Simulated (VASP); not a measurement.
# La2SiO (P4/mmm) in VASP: a series of runs

One crystal, La2SiO, is run at these levels: PBE; tasks: single point.

Everything below comes from runs of VASP 6.6.1. Logs are shortened: lines on timing, memory, paths and dates and some standing lists are left out, and cuts for length are marked.

## 1. The cell of the first run

The structure is tetragonal, space group P4/mmm (No. 123). The conventional cell has a = 3.264 Å, b = 3.264 Å, c = 7.439 Å, α = 90.00°, β = 90.00°, γ = 90.00°. Around La (site symmetry 4mm) lie 4 O at 2.83 Å and 4 Si at 3.11 Å. Si (site symmetry 4/mmm) is surrounded by 8 La at 3.11 Å and 4 Si at 3.26 Å. O (site symmetry 4/mmm) has 8 La at 2.83 Å as nearest neighbours.

The cell was built by a generator and needn't be a form met in nature.

## 2. Single point, PBE (species swapped into the Tb2InAg type (P4/mmm, No. 123))

Contents of INCAR:

```
PREC = Accurate ; ENCUT = 520
EDIFF = 1E-6 ; ISMEAR = 0
SIGMA = 0.1 ; LREAL = False
LASPH = True ; NELM = 100
ALGO = Fast ; ISIF = 2
LWAVE = False ; LCHARG = False
GGA = PE ; NBANDS = 24
```

Contents of KPOINTS:

```
regular mesh
0
Gamma
  14 14 6
```

Contents of POSCAR:

```
La2SiO
1.0
    3.2644632588      0.0000000000      0.0000000000
    0.0000000000      3.2644632588      0.0000000000
    0.0000000000      0.0000000000      7.4393793104
La Si O
2 1 1
Direct
    0.5000000000      0.5000000000      0.2808770886
    0.5000000000      0.5000000000      0.7191229114
    0.0000000000      0.0000000000      0.0000000000
    0.0000000000      0.0000000000      0.5000000000
```

Potentials or basis: VASP PAW PBE potentials, release 64 (La, Si, O).

Command:

```sh
> cat potpaw_PBE.64/La/POTCAR potpaw_PBE.64/Si/POTCAR potpaw_PBE.64/O/POTCAR > POTCAR
> mpirun -np 1 vasp_std > vasp.out
```

OUTCAR:

```text
PREC = Accurate
   ENCUT = 520
   EDIFF = 1E-6
   ISMEAR = 0
   LREAL = False
   LASPH = True
   NELM = 100
   ISIF = 2
   GGA = PE

 ion  position               nearest neighbor table
   1  0.500  0.500  0.281-   4 2.83   4 2.83   4 2.83   4 2.83   3 3.11   3 3.11   3 3.11   3 3.11
                             2 3.26
   2  0.500  0.500  0.719-   4 2.83   4 2.83   4 2.83   4 2.83   3 3.11   3 3.11   3 3.11   3 3.11
                             1 3.26
   3  0.000  0.000  0.000-   1 3.11   2 3.11   1 3.11   2 3.11   1 3.11   2 3.11   1 3.11   2 3.11

   4  0.000  0.000  0.500-   1 2.83   2 2.83   1 2.83   2 2.83   1 2.83   2 2.83   1 2.83   2 2.83

  LATTYP: Found a simple tetragonal cell.
 ALAT       =     3.2644632588
 C/A-ratio  =     2.2788981589

  Lattice vectors:

 A1 = (   3.2644632588,   0.0000000000,   0.0000000000)
 A2 = (   0.0000000000,   3.2644632588,   0.0000000000)
 A3 = (   0.0000000000,   0.0000000000,   7.4393793104)

Analysis of symmetry for initial positions (statically):
=====================================================================
 Subroutine PRICEL returns:
 Original cell was already a primitive cell.

 Routine SETGRP: Setting up the symmetry group for a
 simple tetragonal supercell.

 Subroutine GETGRP returns: Found 16 space group operations
 (whereof 16 operations were pure point group operations)
 out of a pool of 16 trial point group operations.

The static configuration has the point symmetry D_4h.

Analysis of symmetry for dynamics (positions and initial velocities):
=====================================================================
 Subroutine PRICEL returns:
 Original cell was already a primitive cell.

 Routine SETGRP: Setting up the symmetry group for a
 simple tetragonal supercell.

 Subroutine GETGRP returns: Found 16 space group operations
 (whereof 16 operations were pure point group operations)
 out of a pool of 16 trial point group operations.

The dynamic configuration has the point symmetry D_4h.

 Subroutine INISYM returns: Found 16 space group operations
 (whereof 16 operations are pure point group operations),
 and found     1 'primitive' translations

----------------------------------------------------------------------------------------

                                     Primitive cell

  volume of cell :      79.2794

  direct lattice vectors                    reciprocal lattice vectors
     3.264463259  0.000000000  0.000000000     0.306329072  0.000000000  0.000000000
     0.000000000  3.264463259  0.000000000     0.000000000  0.306329072  0.000000000
     0.000000000  0.000000000  7.439379310     0.000000000  0.000000000  0.134419816

  length of vectors
     3.264463259  3.264463259  7.439379310     0.306329072  0.306329072  0.134419816

  position of ions in fractional coordinates (direct lattice)
     0.500000000  0.500000000  0.280877089
     0.500000000  0.500000000  0.719122911
     0.000000000  0.000000000  0.000000000
     0.000000000  0.000000000  0.500000000

  ion indices of the primitive-cell ions
   primitive index   ion index
                 1           1
                 2           2
                 3           3
                 4           4

----------------------------------------------------------------------------------------

 KPOINTS: regular mesh

Automatic generation of k-mesh.
 Grid dimensions read from file:
 generate k-points for:   14   14    6

 Generating k-lattice:

  Cartesian coordinates                     Fractional coordinates (reciprocal lattice)
     0.021880648  0.000000000  0.000000000     0.071428571  0.000000000  0.000000000
     0.000000000  0.021880648  0.000000000     0.000000000  0.071428571  0.000000000
     0.000000000  0.000000000  0.022403303     0.000000000  0.000000000  0.166666667

  Length of vectors
     0.021880648  0.021880648  0.022403303

  Shift w.r.t. Gamma in fractional coordinates (k-lattice)
     0.000000000  0.000000000  0.000000000

 Subroutine IBZKPT returns following result:
 ===========================================

 Found    144 irreducible k-points:

 Following reciprocal coordinates:
            Coordinates               Weight
  0.000000  0.000000  0.000000      1.000000
  0.071429  0.000000  0.000000      4.000000
  0.142857  0.000000  0.000000      4.000000
  0.214286  0.000000  0.000000      4.000000
  0.285714  0.000000  0.000000      4.000000
  0.357143  0.000000  0.000000      4.000000
[... 16 lines left out ...]
  0.285714  0.214286  0.000000      8.000000
  0.357143  0.214286  0.000000      8.000000
 [... further k-points ...]
   k-points           NKPTS =    144   k-points in BZ     NKDIM =    144   number of bands    NBANDS=     24
   number of dos      NEDOS =    301   number of ions     NIONS =      4
   total plane-waves  NPLWV =  32256
   dimension x,y,z NGX =    24 NGY =   24 NGZ =   56
   dimension x,y,z NGXF=    48 NGYF=   48 NGZF=  112
   ions per type =               2   1   1
   NGX,Y,Z   is equivalent  to a cutoff of  12.22, 12.22, 12.51 a.u.
   NGXF,Y,Z  is equivalent  to a cutoff of  24.44, 24.44, 25.03 a.u.
 SYSTEM =  unknown system
   PREC   = accura    normal or accurate (medium, high low for compatibility)
   ISTART =      0    job   : 0-new  1-cont  2-samecut
   ICHARG =      2    charge: 1-file 2-atom 10-const
   ISPIN  =      1    spin polarized calculation?
   LNONCOLLINEAR =      F non collinear calculations
   LSORBIT =      F    spin-orbit coupling
   LASPH  =      T    aspherical Exc in radial PAW
   ENCUT  =  520.0 eV  38.22 Ry    6.18 a.u.   6.07  6.07 13.83*2*pi/ulx,y,z
   NELM   =    100;   NELMIN=  2; NELMDL= -5     # of ELM steps
   EDIFF  = 0.1E-05   stopping-criterion for ELM
   LREAL  =      F    real-space projection
   EDIFFG = 0.1E-04   stopping-criterion for IOM
   NSW    =      0    number of steps for IOM
   IBRION =     -1    ionic relax: 0-MD 1-quasi-New 2-CG
   NFREE  =      0    steps in history (QN), initial steepest desc. (CG)
   ISIF   =      2    stress and relaxation
   ISYM   =      2    0-nonsym 1-usesym 2-fastsym
   POTIM  = 0.5000    time-step for ionic-motion
   TEBEG  =    0.0;   TEEND  =   0.0 temperature during run
   PSTRESS=    0.0 pullay stress
   NELECT =      32.0000    total number of electrons
   NUPDOWN=      -1.0000    fix difference up-down
   EMIN   =  10.00;   EMAX   =-10.00  energy-range for DOS
   EFERMI =   0.00;   METHOD = LEGACY
   ISMEAR =     0;   SIGMA  =   0.10  broadening in eV -4-tet -1-fermi 0-gaus
   EFERMI_NEDOS =   21; number of points for ismear=-14 and -15
   IALGO  =     68    algorithm
   IMIX   =      4    mixing-type and parameters
     AMIX     =   0.40;   BMIX     =  1.00
     AMIX_MAG =   1.60;   BMIX_MAG =  1.00
  volume/ion in A,a.u.               =      19.82       133.75
  Fermi-wavevector in a.u.,A,eV,Ry     =   1.209868  2.286319 19.915951  1.463781
  Thomas-Fermi vector in A             =   2.345432
   LORBIT       =      0    0 simple, 1 ext, 2 COOP (PROOUT), +10 PAW based schemes
   GGA     = PE    functional components
   LHFCALC =     F    Hartree Fock is set to
   AEXX    =    0.0000 exact exchange contribution
   IVDW    =     0    specifies the selected vdW correction
   LEPSILON=     F    determine dielectric tensor
   LRPA    =     F    only Hartree local field effects (RPA)
 non-spin polarized calculation
 RMM-DIIS sequential band-by-band and
 Gauss-broadening in eV      SIGMA  =   0.10
  energy-cutoff  :      520.00
  volume of cell :       79.28
 maximum number of plane-waves:      2160
   NGX = 13   NGY = 13   NGZ = 27

 number of electron      32.0000002 magnetization

 Free energy of the ion-electron system (eV)
  ---------------------------------------------------
  ext. energy  EPLUGINS =         0.00000000
  ---------------------------------------------------
  free energy    TOTEN  =       -25.62953672 eV

  energy without entropy =      -25.61991430  energy(sigma->0) =      -25.62472551

 E-fermi :  10.0536     XC(G=0): -10.8425

 val. band max:       10.0396533093   @ k =   0.2857   0.0714   0.5000
 cond. band min:      10.0594917303   @ k =   0.0000   0.0000   0.5000
 fundamental gap:      0.0198384210
 Fermi energy:        10.0535669660

 k-point     1 :       0.0000    0.0000    0.0000
  band No.  band energies     occupation
      1     -23.0872      2.00000
      2     -22.9109      2.00000
      3      -9.0965      2.00000
      4      -6.5182      2.00000
      5      -6.2497      2.00000
      6      -5.7117      2.00000
[... 16 lines left out ...]
     23      12.0441      0.00000
     24      12.0822      0.00000

 k-point     2 :       0.0714    0.0000    0.0000
  band No.  band energies     occupation
      1     -23.0729      2.00000
      2     -22.8973      2.00000
      3      -9.0767      2.00000
      4      -6.6118      2.00000
      5      -6.2346      2.00000
      6      -5.7408      2.00000
[... 16 lines left out ...]
     23      12.0315      0.00000
     24      12.0776      0.00000

 k-point     3 :       0.1429    0.0000    0.0000
  band No.  band energies     occupation
      1     -23.0322      2.00000
      2     -22.8587      2.00000
      3      -9.0261      2.00000
      4      -6.8581      2.00000
      5      -6.1940      2.00000
      6      -6.0306      2.00000
[... 16 lines left out ...]
     23      11.9785      0.00000
     24      12.0199      0.00000

 k-point     4 :       0.2143    0.0000    0.0000
  band No.  band energies     occupation
      1     -22.9724      2.00000
      2     -22.8020      2.00000
      3      -8.9759      2.00000
      4      -7.1560      2.00000
      5      -6.5091      2.00000
      6      -6.1241      2.00000
[... 16 lines left out ...]
     23      11.9306      0.00000
     24      12.0026      0.00000

 k-point     5 :       0.2857    0.0000    0.0000
  band No.  band energies     occupation
      1     -22.9045      2.00000
      2     -22.7377      2.00000
      3      -8.9793      2.00000
      4      -7.3689      2.00000
      5      -6.9904      2.00000
      6      -6.1217      2.00000
[... 16 lines left out ...]
     23      11.9319      0.00000
     24      12.0695      0.00000

 k-point     6 :       0.3571    0.0000    0.0000
  band No.  band energies     occupation
      1     -22.8418      2.00000
      2     -22.6786      2.00000
      3      -9.0647      2.00000
      4      -7.4055      2.00000
      5      -7.3946      2.00000
      6      -6.3312      2.00000
[... 16 lines left out ...]
     23      11.9837      0.00000
     24      12.1811      0.00000
[... 379 lines left out ...]
 k-point    21 :       0.5000    0.1429    0.0000
  band No.  band energies     occupation
      1     -22.7303      2.00000
      2     -22.5718      2.00000
      3      -9.0803      2.00000
      4      -7.6805      2.00000
      5      -7.1509      2.00000
      6      -6.7407      2.00000
[... 16 lines left out ...]
     23      11.9662      0.00000
     24      12.0446      0.00000

 k-point    22 :       0.2143    0.2143    0.0000
  band No.  band energies     occupation
      1     -22.8603      2.00000
      2     -22.6947      2.00000
      3      -8.8249      2.00000
      4      -7.1331      2.00000
      5      -6.5377      2.00000
      6      -6.4396      2.00000
[... 16 lines left out ...]
     23      11.7656      0.00000
     24      12.0420      0.00000

 k-point    23 :       0.2857    0.2143    0.0000
  band No.  band energies     occupation
      1     -22.7941      2.00000
      2     -22.6315      2.00000
      3      -8.7840      2.00000
      4      -7.2122      2.00000
      5      -6.8592      2.00000
      6      -6.6653      2.00000
[... 16 lines left out ...]
     23      11.7778      0.00000
     24      12.0737      0.00000

 k-point    24 :       0.3571    0.2143    0.0000
  band No.  band energies     occupation
      1     -22.7330      2.00000
      2     -22.5733      2.00000
      3      -8.8119      2.00000
      4      -7.2516      2.00000
      5      -7.2510      2.00000
      6      -6.6946      2.00000
[... 16 lines left out ...]
     23      11.8771      0.00000
     24      12.0809      0.00000

 [... further k-points ...]

------------------------ aborting loop because EDIFF is reached ----------------------------------------

  FORCE on cell =-STRESS in cart. coord.  units (eV):
  Direction    XX          YY          ZZ          XY          YZ          ZX
  --------------------------------------------------------------------------------------
  -------------------------------------------------------------------------------------
  Total       -0.0649079     -0.0649079     -0.0577630      0.0000000      0.0000000      0.0000000
  in kB       -1.3117412     -1.3117412     -1.1673475      0.0000000      0.0000000      0.0000000
  external PRESSURE =      -1.2636099 kB  Pullay stress =       0.0000000 kB

 VOLUME and BASIS-vectors are now :
 -----------------------------------------------------------------------------
  energy-cutoff  :      520.00
  volume of cell :       79.28
      direct lattice vectors                 reciprocal lattice vectors
     3.264463259  0.000000000  0.000000000     0.306329072  0.000000000  0.000000000
     0.000000000  3.264463259  0.000000000     0.000000000  0.306329072  0.000000000
     0.000000000  0.000000000  7.439379310     0.000000000  0.000000000  0.134419816

 POSITION                                       TOTAL-FORCE (eV/Angst)
 -----------------------------------------------------------------------------------
      1.63223      1.63223      2.08955         0.000000     -0.000000     -0.009790
      1.63223      1.63223      5.34983         0.000000      0.000000      0.009790
      0.00000      0.00000      0.00000         0.000000      0.000000      0.000000
      0.00000      0.00000      3.71969         0.000000      0.000000      0.000000
 -----------------------------------------------------------------------------------
    total drift:                                0.000000     -0.000000     -0.000000

  FREE ENERGIE OF THE ION-ELECTRON SYSTEM (eV)
  ---------------------------------------------------
  free  energy   TOTEN  =       -25.6295367160 eV

  energy  without entropy=      -25.6199143023  energy(sigma->0) =      -25.62472551
```

Run time: 19 min. Hardware: 1 thread of Intel Xeon Platinum 8375C at 2.90GHz (Ice Lake), shared host; peak memory 0.42 GiB.

Results:

| Item | Value |
| --- | --- |
| Free energy | -25.6295 eV |
| Pressure | -0.1 GPa |
| Largest force | 0.010 eV/Å |
| Band gap on the k mesh | none (metal or under the smearing width) |

Forces in eV/Å, atoms in the order of the input:
```
La   0.000  0.000 -0.010
La   0.000  0.000  0.010
Si   0.000  0.000  0.000
O    0.000  0.000  0.000
```

Levels at points of the mesh, in eV from the Fermi level:
```
           k point  band 12  band 13  band 14  band 15  band 16  band 17  band 18  band 19  band 20  band 21
(0.00, 0.00, 0.00)    -3.45    -3.45    -1.49    -1.43    -1.42    -0.80     1.27     1.38     1.38     1.58
(0.50, 0.00, 0.00)    -3.84    -3.55    -2.97    -1.57    -0.08    -0.08     1.01     1.52     1.52     1.77
(0.50, 0.50, 0.00)    -5.30    -5.30    -2.39    -2.39    -1.46     0.16     0.91     1.24     1.24     1.93
(0.00, 0.00, 0.50)    -3.43    -3.43    -2.61    -1.29    -1.09     0.01     0.25     1.40     1.40     1.51
(0.50, 0.00, 0.50)    -3.72    -3.55    -3.21    -2.11     0.14     0.28     1.27     1.50     1.57     1.61
(0.50, 0.50, 0.50)    -5.05    -4.14    -2.99    -2.99    -2.93     1.51     1.67     1.75     1.75     1.97
```

The run has no spin-orbit coupling, so splittings on La are missing.

[end of part 1 of 2]
